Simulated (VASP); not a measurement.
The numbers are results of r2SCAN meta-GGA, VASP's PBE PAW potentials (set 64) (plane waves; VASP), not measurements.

The input files of a VASP run:

POSCAR:
```
SiGe
36.7221460
  0.1072849221  -0.0000000033   0.0000000000
 -0.0536424512   0.0929114724   0.0000000000
  0.0000000000   0.0000000000   0.5000000006
Ge Si
1 1
Direct
  0.6666670000   0.3333330000   0.5000000000
  0.3333330000   0.6666670000   0.5000000000
```

KPOINTS_OPT:
```
k-points along high-symmetry lines
20
Line-mode
Reciprocal
  0.000000   0.000000   0.000000 ! GAMMA
  0.500000   0.000000   0.000000 ! M

  0.500000   0.000000   0.000000 ! M
  0.333333   0.333333   0.000000 ! K

  0.333333   0.333333   0.000000 ! K
  0.000000   0.000000   0.000000 ! GAMMA
```

**INCAR**
```
ALGO=Normal
EDIFF=1E-7
ENCUT=400
ISIF=2
ISMEAR=-5
LASPH=.TRUE.
LCHARG=.FALSE.
LMAXMIX=4
LMIXTAU=.TRUE.
LORBIT=11
LREAL=.FALSE.
LWAVE=.FALSE.
METAGGA=R2SCAN
NEDOS=601
NELM=100
PREC=Accurate
SYSTEM=SiGe
```

KPOINTS:
```
K-points
0
gamma
  12 12 1
0 0 0
```

POTCAR, in this order: Ge_d Si (PBE.64 set). Program: vasp_std.

The run wrote:

OSZICAR:
```
       N       E                     dE             d eps       ncg     rms          rms(c)
DAV:   1     0.681598051255E+02    0.68160E+02   -0.78471E+03   542   0.111E+03
DAV:   2    -0.151794712238E+02   -0.83339E+02   -0.81220E+02   589   0.232E+02
DAV:   3    -0.229161833222E+02   -0.77367E+01   -0.77117E+01   628   0.855E+01
DAV:   4    -0.232703005834E+02   -0.35412E+00   -0.35380E+00   623   0.228E+01
DAV:   5    -0.232932787843E+02   -0.22978E-01   -0.22978E-01   747   0.480E+00    0.479E+00
DAV:   6    -0.226262418027E+02    0.66704E+00   -0.21363E-01   574   0.684E+00    0.299E+00
DAV:   7    -0.208809621137E+02    0.17453E+01   -0.31751E-01   569   0.417E+00    0.588E-01
DAV:   8    -0.224462508696E+02   -0.15653E+01   -0.65114E-01   524   0.470E+00    0.535E-01
DAV:   9    -0.219472695639E+02    0.49898E+00   -0.39700E-02   534   0.195E+00    0.400E-01
DAV:  10    -0.219081528319E+02    0.39117E-01   -0.21643E-03   690   0.569E-01    0.438E-01
DAV:  11    -0.217088720909E+02    0.19928E+00   -0.36114E-02   514   0.145E+00    0.748E-02
DAV:  12    -0.215167082003E+02    0.19216E+00   -0.20161E-02   514   0.110E+00    0.688E-02
DAV:  13    -0.215056138865E+02    0.11094E-01   -0.76578E-04   604   0.266E-01    0.680E-02
DAV:  14    -0.215136225094E+02   -0.80086E-02   -0.62904E-02   499   0.225E+00    0.170E-01
DAV:  15    -0.212834159807E+02    0.23021E+00   -0.36486E-02   514   0.168E+00    0.213E-01
DAV:  16    -0.212856699940E+02   -0.22540E-02   -0.49998E-04   587   0.275E-01    0.211E-01
DAV:  17    -0.212569743427E+02    0.28696E-01   -0.10116E-03   509   0.414E-01    0.212E-01
DAV:  18    -0.212230274011E+02    0.33947E-01   -0.37527E-03   494   0.615E-01    0.215E-01
DAV:  19    -0.212368172602E+02   -0.13790E-01   -0.24307E-03   494   0.375E-01    0.226E-01
DAV:  20    -0.212227985515E+02    0.14019E-01   -0.24832E-03   494   0.279E-01    0.219E-01
DAV:  21    -0.212027625083E+02    0.20036E-01   -0.40673E-03   504   0.436E-01    0.160E-01
DAV:  22    -0.212024691859E+02    0.29332E-03   -0.15603E-03   509   0.434E-01    0.154E-01
DAV:  23    -0.211822644067E+02    0.20205E-01   -0.12644E-03   494   0.390E-01    0.191E-01
DAV:  24    -0.211926980456E+02   -0.10434E-01   -0.11525E-03   514   0.395E-01    0.238E-01
DAV:  25    -0.211781579516E+02    0.14540E-01   -0.14633E-03   509   0.298E-01    0.239E-01
DAV:  26    -0.211776708853E+02    0.48707E-03   -0.59347E-05   629   0.907E-02    0.246E-01
DAV:  27    -0.211822249657E+02   -0.45541E-02   -0.79748E-04   549   0.308E-01    0.204E-01
DAV:  28    -0.212192661763E+02   -0.37041E-01   -0.47260E-03   494   0.713E-01    0.110E-01
DAV:  29    -0.212225121088E+02   -0.32459E-02   -0.36879E-04   609   0.194E-01    0.794E-02
DAV:  30    -0.212263409406E+02   -0.38288E-02   -0.10960E-04   519   0.875E-02    0.688E-02
DAV:  31    -0.212398340891E+02   -0.13493E-01   -0.20435E-03   494   0.352E-01    0.311E-02
DAV:  32    -0.212410745518E+02   -0.12405E-02   -0.86375E-05   592   0.826E-02    0.284E-02
DAV:  33    -0.212407414792E+02    0.33307E-03   -0.55631E-05   558   0.747E-02    0.227E-02
DAV:  34    -0.212441321037E+02   -0.33906E-02   -0.94886E-04   494   0.211E-01    0.175E-02
DAV:  35    -0.212440343224E+02    0.97781E-04   -0.41125E-05   564   0.569E-02    0.178E-02
DAV:  36    -0.212440924161E+02   -0.58094E-04   -0.80734E-06   562   0.377E-02    0.150E-02
DAV:  37    -0.212437748030E+02    0.31761E-03   -0.46458E-05   494   0.582E-02    0.102E-02
DAV:  38    -0.212439862495E+02   -0.21145E-03   -0.33122E-05   499   0.633E-02    0.578E-03
DAV:  39    -0.212442488137E+02   -0.26256E-03   -0.78175E-05   504   0.652E-02    0.556E-03
DAV:  40    -0.212440659059E+02    0.18291E-03   -0.70947E-05   494   0.713E-02    0.662E-03
DAV:  41    -0.212439642198E+02    0.10169E-03   -0.17818E-05   514   0.439E-02    0.712E-03
DAV:  42    -0.212438965688E+02    0.67651E-04   -0.21359E-05   494   0.558E-02    0.487E-03
DAV:  43    -0.212437320745E+02    0.16449E-03   -0.39916E-05   494   0.652E-02    0.376E-03
DAV:  44    -0.212437393942E+02   -0.73197E-05   -0.30187E-06   544   0.172E-02    0.297E-03
DAV:  45    -0.212440026199E+02   -0.26323E-03   -0.76851E-05   494   0.915E-02    0.221E-03
DAV:  46    -0.212439699145E+02    0.32705E-04   -0.46575E-06   494   0.225E-02    0.229E-03
DAV:  47    -0.212439907061E+02   -0.20792E-04   -0.29919E-06   494   0.190E-02    0.216E-03
DAV:  48    -0.212440892445E+02   -0.98538E-04   -0.12481E-05   494   0.375E-02    0.230E-03
DAV:  49    -0.212442384872E+02   -0.14924E-03   -0.40926E-05   494   0.611E-02    0.143E-03
DAV:  50    -0.212442425744E+02   -0.40872E-05   -0.10899E-06   610   0.115E-02    0.130E-03
DAV:  51    -0.212442607156E+02   -0.18141E-04   -0.28325E-06   494   0.170E-02    0.114E-03
DAV:  52    -0.212442617336E+02   -0.10180E-05   -0.20715E-07   444   0.508E-03    0.102E-03
DAV:  53    -0.212442628230E+02   -0.10893E-05   -0.15629E-06   494   0.115E-02    0.468E-04
DAV:  54    -0.212442625484E+02    0.27455E-06   -0.61159E-08   427   0.337E-03    0.320E-04
DAV:  55    -0.212442637002E+02   -0.11518E-05   -0.15300E-07   379   0.371E-03    0.283E-04
DAV:  56    -0.212442643726E+02   -0.67247E-06   -0.23505E-07   374   0.477E-03    0.384E-04
DAV:  57    -0.212442645459E+02   -0.17330E-06   -0.26331E-08   372   0.203E-03    0.386E-04
DAV:  58    -0.212442644323E+02    0.11366E-06   -0.35275E-08   347   0.193E-03    0.329E-04
DAV:  59    -0.212442647192E+02   -0.28694E-06   -0.13419E-07   374   0.342E-03    0.268E-04
DAV:  60    -0.212442642910E+02    0.42819E-06   -0.15549E-07   374   0.342E-03    0.179E-04
DAV:  61    -0.212442635441E+02    0.74696E-06   -0.19191E-07   374   0.422E-03    0.580E-05
DAV:  62    -0.212442638124E+02   -0.26833E-06   -0.42801E-08   342   0.224E-03    0.419E-05
DAV:  63    -0.212442638705E+02   -0.58096E-07   -0.28675E-08   342   0.177E-03
   1 F= -.21244264E+02 E0= -.21244264E+02  d E =0.000000E+00
       N       E                     dE             ncg
       N       E                     dE             ncg
       N       E                     dE             ncg
       N       E                     dE             ncg
```

**OUTCAR**
```
------------------------ aborting loop because EDIFF is reached ----------------------------------------
  FORCE on cell =-STRESS in cart. coord.  units (eV):
  Direction    XX          YY          ZZ          XY          YZ          ZX
  --------------------------------------------------------------------------------------
  Total       -0.0537206     -0.0537206     -0.0678853     -0.0000000      0.0000000      0.0000000
  in kB       -0.3487301     -0.3487301     -0.4406811     -0.0000000      0.0000000      0.0000000
  external PRESSURE =      -0.3793805 kB  Pullay stress =       0.0000000 kB
  volume of cell :      246.81
      direct lattice vectors                 reciprocal lattice vectors
     3.939732573 -0.000000122  0.000000000     0.253824339  0.146545517  0.000000000
    -1.969865926  3.411908655  0.000000000     0.000000009  0.293091087  0.000000000
     0.000000000  0.000000000 18.361073021     0.000000000  0.000000000  0.054463048
 POSITION                                       TOTAL-FORCE (eV/Angst)
 -----------------------------------------------------------------------------------
      1.96987      1.13730      9.18054         0.000000     -0.000000      0.000000
     -0.00000      2.27461      9.18054        -0.000000      0.000000      0.000000
 -----------------------------------------------------------------------------------
    total drift:                               -0.001241      0.000718      0.000000
  FREE ENERGIE OF THE ION-ELECTRON SYSTEM (eV)
  ---------------------------------------------------
  free  energy   TOTEN  =       -21.2442638705 eV

  energy  without entropy=      -21.2442638705  energy(sigma->0) =      -21.24426387

 total charge

# of ion       s       p       d       tot
------------------------------------------
    1        1.092   1.390  10.014  12.497
    2        0.754   0.921   0.000   1.675
--------------------------------------------------
tot          1.846   2.311  10.014  14.172
```
(Selected blocks of OUTCAR.)

The cell holds a wide vacuum, so values per volume refer to the whole cell.

The cell is a hypothetical flat honeycomb sheet of SiGe with vacuum, built from a generated structure. Symmetry makes the forces on its atoms zero, so they don't show that the flat sheet is stable: silicene and germanene buckle, and buckling wasn't tried here.
